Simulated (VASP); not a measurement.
# A VASP study of MgW (LDA): structure first, properties next

Aim: relax MgW, then compute properties on the relaxed cell. The steps: full relaxation (LDA), second relaxation, density, ELF and potential (LDA), band structure (LDA), total and projected DOS (LDA), core levels (LDA), electric field gradients (LDA) and band structure (LDA + SOC). The cell is invented: it takes the structure of a Materials Project entry for MgZr (space group 187 there), with some of its atoms replaced by other elements, volume scaled by an estimate. It may not be a known or stable phase. Left out of this account: 1 further run (elastic: elastic constants of a metal on too coarse a mesh).

Method: LDA; plane waves and PAW (W, Mg), in the first sound run; inputs show where later runs differ, in VASP 6.6.1.

## (1) Set-up

Before any relaxation, the start is as follows. Symmetry: P-6m2, No. 187, hexagonal system. Conventional cell: a = 2.921 Å, b = 2.921 Å, c = 5.284 Å, α = 90.00°, β = 90.00°, γ = 120.00°. Nearest to W lie 6 W at 2.92 Å and 6 Mg at 3.13 Å. Nearest to Mg lie 6 Mg at 2.92 Å and 6 W at 3.13 Å. It derives from MgZr. it takes the structure of a Materials Project entry for MgZr (space group 187 there), with some of its atoms replaced by other elements, volume scaled by an estimate. Farther neighbours are not listed.

## (2) Full relaxation (LDA)

Properties are meant for the cell that this level of theory prefers, so cell and atoms are relaxed first (ISIF = 3) until forces and stress are small; EDIFFG sets the threshold. LDA, the lowest rung, knows the local density alone.

INCAR

```
SYSTEM = MgW
PREC = Accurate
ENCUT = 400
EDIFF = 1E-06
NELM = 100
ISMEAR = -1
SIGMA = 0.05
LREAL = .FALSE.
ALGO = Normal
GGA = CA
LORBIT = 11
LWAVE = .FALSE.
LCHARG = .FALSE.
IBRION = 2
NSW = 60
ISIF = 3
EDIFFG = -0.01
```

POSCAR

```
MgW
1.0
    2.9210970000      0.0000000000      0.0000000000
   -1.4605480000      2.5297440000      0.0000000000
    0.0000000000      0.0000000000      5.2839620000
W Mg
1 1
Direct
    0.6666666700      0.3333333300      0.5000000000
    0.0000000000      0.0000000000      0.0000000000
```

KPOINTS

```
Automatic mesh
0
Gamma
10 10 5
0 0 0
```

The projector-augmented-wave data sets are W and Mg (LDA family, release 64).

Started as:

```bash
$ mpirun -np 1 vasp_std
```

Output:

```text
[banner, memory and clock lines left out]
running    1 mpi-ranks, on    1 nodes
 distrk:  each k-point on    1 cores,    1 groups
 distr:  one band on    1 cores,    1 groups

 POSCAR found type information on POSCAR W Mg
 POSCAR found :  2 types and       2 ions
 LDA part: xc-table for (Slater(with rela. corr.)+CA(PZ))
 , standard interpolation
 POSCAR, INCAR and KPOINTS ok, starting setup
 FFT: planning ... GRIDC
 FFT: planning ... GRID_SOFT
 FFT: planning ... GRID
 WAVECAR not read
 entering main loop
       N       E                     dE             d eps       ncg     rms          rms(c)
DAV:   1     0.267610681030E+01    0.26761E+01   -0.29481E+03   696   0.637E+02
DAV:   2    -0.151322109029E+02   -0.17808E+02   -0.17142E+02  1064   0.967E+01
DAV:   3    -0.154376733209E+02   -0.30546E+00   -0.30450E+00   720   0.148E+01
DAV:   4    -0.154392123671E+02   -0.15390E-02   -0.15387E-02  1040   0.975E-01
DAV:   5    -0.154392132715E+02   -0.90431E-06   -0.90425E-06   696   0.213E-02    0.130E+01
DAV:   6    -0.147203196460E+02    0.71889E+00   -0.19337E+00   872   0.773E+00    0.496E+00
DAV:   7    -0.145364560800E+02    0.18386E+00   -0.50385E-01   776   0.354E+00    0.166E+00
DAV:   8    -0.145128889121E+02    0.23567E-01   -0.78935E-02   888   0.192E+00    0.303E-01
DAV:   9    -0.145115848174E+02    0.13041E-02   -0.56949E-03   768   0.338E-01    0.783E-02
DAV:  10    -0.145114066819E+02    0.17814E-03   -0.80640E-04   856   0.149E-01    0.266E-02
DAV:  11    -0.145113904835E+02    0.16198E-04   -0.62194E-05   776   0.510E-02    0.586E-03
DAV:  12    -0.145113888305E+02    0.16530E-05   -0.15881E-05   880   0.186E-02    0.215E-03
DAV:  13    -0.145113887056E+02    0.12490E-06   -0.18845E-06   400   0.642E-03
   1 F= -.14511389E+02 E0= -.14503110E+02  d E =-.145114E+02
 curvature:   0.00 expect dE= 0.000E+00 dE for cont linesearch  0.000E+00
 trial: gam= 0.00000 g(F)=  0.627E-46 g(S)=  0.163E+01 ort = 0.000E+00 (trialstep = 0.100E+01)
 search vector abs. value=  0.163E+01
 bond charge predicted
       N       E                     dE             d eps       ncg     rms          rms(c)
DAV:   1    -0.168790414583E+02   -0.23677E+01   -0.74283E+01   736   0.773E+01    0.193E+01
DAV:   2    -0.145322952070E+02    0.23467E+01   -0.15933E+01   744   0.215E+01    0.489E+00
DAV:   3    -0.143776421152E+02    0.15465E+00   -0.63684E-01   680   0.531E+00    0.253E+00
DAV:   4    -0.143396641177E+02    0.37978E-01   -0.10364E-01   840   0.245E+00    0.469E-01
DAV:   5    -0.143404288148E+02   -0.76470E-03   -0.45562E-03   808   0.452E-01    0.326E-01
DAV:   6    -0.143412598771E+02   -0.83106E-03   -0.32381E-03   768   0.385E-01    0.333E-02
DAV:   7    -0.143412614893E+02   -0.16122E-05   -0.96916E-05   944   0.745E-02    0.194E-02
DAV:   8    -0.143412625853E+02   -0.10961E-05   -0.11921E-05   928   0.246E-02    0.752E-03
DAV:   9    -0.143412624816E+02    0.10371E-06   -0.78712E-07   384   0.743E-03
   2 F= -.14341262E+02 E0= -.14334864E+02  d E =0.170126E+00
[... from here on, the cycles between the ionic steps are left out ...]
   3 F= -.14961424E+02 E0= -.14952925E+02  d E =-.450035E+00
   4 F= -.14962057E+02 E0= -.14953579E+02  d E =-.450669E+00
   5 F= -.14991252E+02 E0= -.14982622E+02  d E =-.291950E-01
   6 F= -.14995940E+02 E0= -.14987370E+02  d E =-.338826E-01
   7 F= -.14995931E+02 E0= -.14987366E+02  d E =-.338736E-01
   8 F= -.14995905E+02 E0= -.14987355E+02  d E =0.259056E-04
   9 F= -.14996001E+02 E0= -.14987443E+02  d E =-.702649E-04
 curvature:  -0.21 expect dE=-0.741E-05 dE for cont linesearch -0.953E-09
 trial: gam=-0.03745 g(F)=  0.106E-45 g(S)=  0.355E-04 ort = 0.132E-05 (trialstep = 0.758E+00)
 search vector abs. value=  0.360E-04
 bond charge predicted
       N       E                     dE             d eps       ncg     rms          rms(c)
DAV:   1    -0.149960452928E+02   -0.43990E-04   -0.11244E-03   728   0.255E-01    0.195E-02
DAV:   2    -0.149960162034E+02    0.29089E-04   -0.19534E-04   808   0.711E-02    0.153E-02
DAV:   3    -0.149960137976E+02    0.24058E-05   -0.71339E-06   744   0.167E-02    0.593E-03
DAV:   4    -0.149960131590E+02    0.63854E-06   -0.16942E-06   416   0.850E-03
  10 F= -.14996013E+02 E0= -.14987450E+02  d E =-.118190E-04
 trial-energy change:   -0.000012  1 .order   -0.000012   -0.000027    0.000003
 step:   0.6769(harm=  0.6769)  dis= 0.00000  next Energy=   -14.996013 (dE=-0.120E-04)
 reached required accuracy - stopping structural energy minimisation
```

Run time: 1.7 min. Hardware: 1 MPI rank of AMD EPYC 7R43, shared host; peak memory 0.1 GiB.

Lines that name or quote the potential files are left out of all logs, and their timing lines are given in words.

From OUTCAR (step 2):

```text
ion  position               nearest neighbor table
   1  0.667  0.333  0.500-   2 3.13   2 3.13   2 3.13   2 3.13   2 3.13   2 3.13
   2  0.000  0.000  0.000-   1 3.13   1 3.13   1 3.13   1 3.13   1 3.13   1 3.13

  LATTYP: Found a hexagonal cell.
 ALAT       =     2.9210970000
 C/A-ratio  =     1.8088964523

 Subroutine GETGRP returns: Found 12 space group operations
 (whereof 12 operations were pure point group operations)

The static configuration has the point symmetry D_3h.

 Found     42 irreducible k-points:

   k-points           NKPTS =     42   k-points in BZ     NKDIM =     42   number of bands    NBANDS=      8

   dimension x,y,z NGX =    20 NGY =   20 NGZ =   36
   dimension x,y,z NGXF=    40 NGYF=   40 NGZF=   72

   ENCUT  =  400.0 eV  29.40 Ry    5.42 a.u.   4.76  4.76  8.62*2*pi/ulx,y,z

   NELECT =       8.0000    total number of electrons

 k-points in reciprocal lattice and weights: Automatic mesh
   0.00000000  0.00000000  0.00000000       0.002
   0.10000000 -0.00000000  0.00000000       0.012
   0.20000000 -0.00000000  0.00000000       0.012
   0.30000000  0.00000000  0.00000000       0.012
   0.40000000 -0.00000000  0.00000000       0.012
   0.50000000 -0.00000000  0.00000000       0.006
   0.10000000  0.10000000  0.00000000       0.012
   0.20000000  0.10000000  0.00000000       0.024
   0.30000000  0.10000000  0.00000000       0.024
[...]
0.40000000  0.20000000  0.40000000       0.024
   0.30000000  0.30000000  0.40000000       0.024

 average (electrostatic) potential at core
       1 -40.0576       2 -35.2893

 E-fermi :   5.4364

 k-point     1 :       0.0000    0.0000    0.0000
  band No.  band energies     occupation
      1      -2.9742      2.00000
      2       1.0597      2.00000
      3       4.4522      2.00000
      4       5.5082      0.38432
      5       5.5082      0.38429
      6       8.4493      0.00000
      7       8.4493      0.00000
      8       9.5615      0.00000

 k-point     2 :       0.1000   -0.0000    0.0000
  band No.  band energies     occupation
      1      -2.6454      2.00000
      2       1.4004      2.00000
      3       4.1960      2.00000
      4       5.1409      1.99459
      5       5.8818      0.00027
      6       8.3072      0.00000
      7       8.6213      0.00000
      8       9.6658      0.00000

 k-point     3 :       0.2000   -0.0000    0.0000
  band No.  band energies     occupation
      1      -1.7395      2.00000
      2       2.2177      2.00000
      3       3.5951      2.00000
      4       4.5466      2.00000
      5       6.9566      0.00000
      6       7.9558      0.00000
      7       9.0529      0.00000
      8       9.9012      0.00000

  Total       -0.0027462     -0.0027462      0.0030500     -0.0000000     -0.0000000      0.0000000
  in kB       -0.1352033     -0.1352033      0.1501620     -0.0000000     -0.0000000      0.0000000
  external PRESSURE =      -0.0400815 kB  Pullay stress =       0.0000000 kB

  energy-cutoff  :      400.00
  volume of cell :       32.54
      direct lattice vectors                 reciprocal lattice vectors
     2.800030956 -0.000000025  0.000000000     0.357138911  0.206194193 -0.000000000
    -1.400015021  2.424897770  0.000000000     0.000000004  0.412388521 -0.000000000
     0.000000000  0.000000000  4.792860525    -0.000000000 -0.000000000  0.208643668

 POSITION                                       TOTAL-FORCE (eV/Angst)
 -----------------------------------------------------------------------------------
      1.40002      0.80830      2.39643         0.000000      0.000000     -0.000000
      0.00000      0.00000      0.00000        -0.000000     -0.000000      0.000000
 -----------------------------------------------------------------------------------
    total drift:                               -0.000000     -0.000000     -0.000000

  FREE ENERGIE OF THE ION-ELECTRON SYSTEM (eV)
  ---------------------------------------------------
  free  energy   TOTEN  =       -14.9960131590 eV

  energy  without entropy=      -14.9788860256  energy(sigma->0) =      -14.98744959

 reached required accuracy - stopping structural energy minimisation

 total charge
# of ion       s       p       d       tot
------------------------------------------
    1        0.681   0.574   4.096   5.351
    2        0.233   0.211   0.036   0.480
--------------------------------------------------
tot          0.914   0.785   4.132   5.831

[... 3 further parts left out ...]
```

CONTCAR:

```
MgW
   1.00000000000000
     2.8000309560250600   -0.0000000251929579    0.0000000000000000
    -1.4000150205529713    2.4248977698697285    0.0000000000000000
     0.0000000000000000    0.0000000000000000    4.7928605252075975
  W               Mg
     1     1
Direct
     0.6666666699999979    0.3333333300000021    0.5000000000000000
     0.0000000000000000    0.0000000000000000    0.0000000000000000
```

The k-mesh is coarse for a metal. After so large a change of volume the plane waves of the start cell no longer fit, so the final stress carries a basis-set error. The data set W keeps the semicore shell frozen, which is cheaper and a little less accurate. The run keeps the 12 symmetry operations of its start, so it cannot find a distortion of lower symmetry.

Step by step:

```csv
step,energy less that of the first step (eV),largest force (eV/Å),pressure (GPa),volume (Å³)
1,0.0000,0.0000,-19.34,39.05
2,0.1701,0.0000,43.46,27.18
3,-0.4500,0.0000,-0.34,32.91
4,-0.4507,0.0000,0.44,32.74
5,-0.4799,0.0000,0.48,32.37
6,-0.4846,0.0000,0.34,32.47
7,-0.4845,0.0000,0.34,32.48
8,-0.4845,0.0000,-0.39,32.63
9,-0.4846,0.0000,0.00,32.55
10,-0.4846,0.0000,0.00,32.54
```

```csv
"conventional cell, symmetrised",before,after,change
a (Å),2.921,2.800,-4.1 %
b (Å),2.921,2.800,-4.1 %
c (Å),5.284,4.793,-9.3 %
volume (Å³/atom),19.52,16.27,-16.7 %
```

The relaxed structure:

```cif
data_structure
_symmetry_space_group_name_H-M 'P 1'
_symmetry_Int_Tables_number 1
_cell_length_a 2.8000
_cell_length_b 2.8000
_cell_length_c 4.7929
_cell_angle_alpha 90.000
_cell_angle_beta 90.000
_cell_angle_gamma 120.000
_cell_volume 32.54
loop_
_atom_site_label
_atom_site_type_symbol
_atom_site_fract_x
_atom_site_fract_y
_atom_site_fract_z
_atom_site_occupancy
W1 W 0.66667 0.33333 0.50000 1
Mg2 Mg 0.00000 0.00000 0.00000 1
```

Numbers from this step:

| Item | Value |
| --- | --- |
| electrons | 8 |
| bands | 8 |
| irreducible k-points | 42 |
| symmetry operations | 12 |
| free energy (TOTEN) | -15.00 eV |
| energy at zero smearing | -14.99 eV |
| Fermi energy | 5.436 eV |
| pressure | -0.004008 GPa |
| metallic | yes |
| SCF cycles over all ionic steps | 67 |

It ends with forces that vanish by symmetry and a pressure of 0.00 GPa.

(Part 1 of 4 ends here.)

[Lines on the potential files, build, host, timing and source positions are cut from VASP's logs without a mark.]

[Logs are printed without paths, hosts, clocks, repeated set-up lines and the standing remarks that a program may print on its own settings, such as how far it seeks lower states.]

[Hosts, paths, dates, database ids (printed as entryN), source tags and the programs' standing remarks are cut or masked in the printed files.]

[A measured line is paired with the nearest computed mode of its activity, which favours agreement.]

[In band tables of VASP the shares of atoms and orbitals are scaled to a sum of 1 inside the atoms' spheres.]
